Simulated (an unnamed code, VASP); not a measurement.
**YSe2 in VASP and in the unnamed code**

```
Se Y
1.0
     3.52838    0.00000    0.00000
    -1.76419    3.05567    0.00000
    -1.76419    1.01856    6.92814
Se Y
2 1
Direct
  0.75960 0.24040 0.27881
  0.57363 0.42637 0.72088
  0.33310 0.66690 0.99931
```

The cell was built by a generator and needn't be a form met in nature.

Alike in both runs: functional r2SCAN; k mesh 8 × 8 × 8; no spin polarisation.

The unnamed code relaxed the structure, and its values are those at the end. VASP's run is a single point on that final structure, the one shown.

```csv
,VASP,unnamed code
version,VASP 6.6.1,unnamed code
potentials or method,"VASP PAW PBE potentials, release 64 (Se, Y_sv)",PAW plane waves
plane-wave cutoff (eV),520,500
occupations,"fermi-dirac, width 0.1 eV",fermi-dirac
valence electrons in the cell,23,43
```

|  | VASP | unnamed code | unnamed code less VASP |
| --- | --- | --- | --- |
| pressure (GPa) | 7.3 | 7.3 | -0.03 |
| rms of the force components (eV/Å) | 0.011 | 0.011 | +0.0003 |

The two sets of potentials don't hold the same shells in valence. The unnamed code warned: «stress_scf_threshold_loose».

Caveats: the PAW data sets were made with another functional, which shifts forces and pressure a little (VASP).

Run times:

|  | VASP | unnamed code |
| --- | --- | --- |
| wall time | not given | 75 s |
| run on | 1 core | 2 threads |
| processor | AMD EPYC 7R43 (Zen 3) | Arm Neoverse V2 |
| launch command | `mpirun -np 1 vasp_std > vasp.out` | `dft run input.yaml --threads 2 --pin off --max-ram 3584MiB --backend cpu --events-out ev --progress --plain --runs-dir out` |

Each run was timed once on a shared host, so it is rough. The unnamed code's time covers its whole relaxation, of 4 steps. The unnamed code was a development build. These times show the scale of the cost.
